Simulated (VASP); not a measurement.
Level of theory: PBE GGA with D3 dispersion (zero damping), VASP's PBE PAW potentials (set 64) (plane waves; VASP).

The input files of a VASP run:

POSCAR:
```
AlB2
1
    1.4955774239    -2.5904156282    -0.0000000000
    1.4955774239     2.5904156282    -0.0000000000
   -0.0000000000     0.0000000000     3.2778349082
Al B
1 2
Direct
  0.0000000000   0.0000000000   0.0000000000
  0.3333330000   0.6666670000   0.5000000000
  0.6666670000   0.3333330000   0.5000000000
```

**INCAR**
```
SYSTEM  =  AlB2
PREC  =  Accurate; ENCUT  =  520; LREAL  =  .FALSE.
LASPH  =  .TRUE.
EDIFF  =  1E-6; NELM  =  100; ALGO  =  Normal
ISMEAR  =  1; SIGMA  =  0.1
GGA  =  PE; IVDW  =  11
IBRION  =  2; NSW  =  60; ISIF  =  3
EDIFFG  =  -0.02
LWAVE  =  .FALSE.; LCHARG  =  .FALSE.
```

KPOINTS:
```
Automatic
0
G
  11 11 8
0 0 0
```

POTCAR, in this order: Al B (PBE.64 set). Program: vasp_std.

The resulting files:

**OSZICAR**
```
       N       E                     dE             d eps       ncg     rms          rms(c)
DAV:   1     0.491016800917E+01    0.49102E+01   -0.38637E+03  1352   0.868E+02
DAV:   2    -0.185941685947E+02   -0.23504E+02   -0.22029E+02  1856   0.124E+02
DAV:   3    -0.188836508931E+02   -0.28948E+00   -0.28888E+00  1704   0.157E+01
DAV:   4    -0.188844295738E+02   -0.77868E-03   -0.77143E-03  1936   0.668E-01
DAV:   5    -0.188844306427E+02   -0.10688E-05   -0.10691E-05  1792   0.172E-02    0.560E+00
DAV:   6    -0.174853511436E+02    0.13991E+01   -0.30971E+00  1472   0.104E+01    0.260E+00
DAV:   7    -0.172864378918E+02    0.19891E+00   -0.97793E-01  1640   0.585E+00    0.909E-01
DAV:   8    -0.172839207674E+02    0.25171E-02   -0.15137E-02  1384   0.135E+00    0.182E-01
DAV:   9    -0.172837155180E+02    0.20525E-03   -0.13596E-03  1736   0.235E-01    0.741E-02
DAV:  10    -0.172837191710E+02   -0.36530E-05   -0.28740E-05  1680   0.522E-02    0.216E-02
DAV:  11    -0.172837198947E+02   -0.72363E-06   -0.98784E-07  1648   0.114E-02
   1 F= -.17732525E+02 E0= -.17732227E+02  d E =-.177325E+02
       N       E                     dE             d eps       ncg     rms          rms(c)
DAV:   1    -0.172848727897E+02   -0.11536E-02   -0.10775E-02  1832   0.962E-01    0.688E-02
DAV:   2    -0.172846645431E+02    0.20825E-03   -0.50154E-04  1592   0.158E-01    0.344E-02
DAV:   3    -0.172846235350E+02    0.41008E-04   -0.18550E-04  1664   0.839E-02    0.110E-02
DAV:   4    -0.172846214178E+02    0.21172E-05   -0.60253E-06  1512   0.213E-02    0.329E-03
DAV:   5    -0.172846211982E+02    0.21956E-06   -0.39308E-07   896   0.438E-03
   2 F= -.17732756E+02 E0= -.17732549E+02  d E =-.230736E-03
       N       E                     dE             d eps       ncg     rms          rms(c)
DAV:   1    -0.172844938724E+02    0.12755E-03   -0.12144E-03  1832   0.323E-01    0.234E-02
DAV:   2    -0.172844713541E+02    0.22518E-04   -0.55513E-05  1568   0.527E-02    0.119E-02
DAV:   3    -0.172844674965E+02    0.38576E-05   -0.20363E-05  1664   0.278E-02    0.382E-03
DAV:   4    -0.172844676156E+02   -0.11915E-06   -0.66369E-07   872   0.715E-03
   3 F= -.17732826E+02 E0= -.17732589E+02  d E =-.301638E-03
```

**OUTCAR**
```
------------------------ aborting loop because EDIFF is reached ----------------------------------------
 Edisp (eV)   -0.44836
  FORCE on cell =-STRESS in cart. coord.  units (eV):
  Direction    XX          YY          ZZ          XY          YZ          ZX
  --------------------------------------------------------------------------------------
  Total      -0.02124    -0.02124    -0.03735    -0.00000    -0.00000    -0.00000
  in kB      -1.33816    -1.33816    -2.35372    -0.00000    -0.00000    -0.00000
  external pressure =       -1.68 kB  Pullay stress =        0.00 kB
  volume of cell :       25.43
      direct lattice vectors                 reciprocal lattice vectors
     1.497666459 -2.594033940  0.000000000     0.333852706 -0.192749984  0.000000000
     1.497666459  2.594033940 -0.000000000     0.333852706  0.192749984  0.000000000
    -0.000000000 -0.000000000  3.272433603     0.000000000  0.000000000  0.305582976
 POSITION                                       TOTAL-FORCE (eV/Angst)
 -----------------------------------------------------------------------------------
     -0.00000     -0.00000      3.27243         0.000000     -0.000000      0.000000
      1.49767      0.86468      1.63622        -0.000000     -0.000000      0.000000
      1.49767     -0.86468      1.63622        -0.000000      0.000000      0.000000
 -----------------------------------------------------------------------------------
    total drift:                                0.000000     -0.000000      0.000000
  FREE ENERGIE OF THE ION-ELECTRON SYSTEM (eV)
  ---------------------------------------------------
  free  energy   TOTEN  =       -17.7328264063 eV

  energy  without entropy=      -17.7321150833  energy(sigma->0) =      -17.73258930

 reached required accuracy - stopping structural energy minimisation
```
(Selected blocks of OUTCAR.)

### CONTCAR
```
AlB2
   1.00000000000000
     1.4976664585451880   -2.5940339404306898    0.0000000000000000
     1.4976664585451880    2.5940339404306898   -0.0000000000000000
    -0.0000000000000000   -0.0000000000000000    3.2724336029238210
  Al              B
     1     2
Direct
     0.0000000000000000    0.0000000000000000    1.0000000000000000
     0.3333330000000032    0.6666669999999968    0.5000000000000000
     0.6666669999999968    0.3333330000000032    0.5000000000000000
```

File OUTCAR:
```
 val. band max:        9.9451396474   @ k =   0.1818   0.1818   0.3750

 cond. band min:      10.0208392979   @ k =   0.3636   0.1818   0.1250


 Fermi energy:         9.9920033847

 k-point     1 :       0.0000    0.0000    0.0000
  band No.  band energies     occupation
      1      -5.7184      2.00000
      2       4.8634      2.00000
      3       8.5407      2.00000
      4       8.5407      2.00000
      5       9.3978      2.00000
      6      13.5645      0.00000
      7      13.5646      0.00000
      8      17.1541      0.00000

 k-point     2 :       0.0909   -0.0000    0.0000
  band No.  band energies     occupation
      1      -5.5628      2.00000
      2       5.0224      2.00000
      3       7.6766      2.00000
      4       8.0892      2.00000
      5       9.5285      2.00000
      6      13.4449      0.00000
      7      14.3172      0.00000
      8      17.3996      0.00000

 k-point     3 :       0.1818   -0.0000    0.0000
  band No.  band energies     occupation
      1      -5.0974      2.00000
      2       5.4966      2.00000
      3       5.7855      2.00000
      4       7.2131      2.00000
      5       9.9335      1.82683
      6      13.0245      0.00000
      7      16.0693      0.00000
      8      17.2814      0.00000

 k-point     4 :       0.2727   -0.0000    0.0000
  band No.  band energies     occupation
      1      -4.3265      2.00000
      2       3.6561      2.00000
      3       6.2745      2.00000
      4       6.3982      2.00000
      5      10.5748     -0.00000
      6      12.5519      0.00000
      7      15.2022      0.00000
      8      17.1523      0.00000

 k-point     5 :       0.3636   -0.0000    0.0000
  band No.  band energies     occupation
      1      -3.2579      2.00000
      2       1.5989      2.00000
      3       5.8123      2.00000
      4       7.3163      2.00000
      5      11.2707     -0.00000
      6      12.3804      0.00000
      7      13.1172      0.00000
...
```

The compound is AlB2 in the AlB2 type structure. This run relaxes it. Symmetry was kept, so distortions that lower it aren't found. The start is the result of an earlier pass. The electron count is odd and the run is not spin-polarised, which forces a metal.
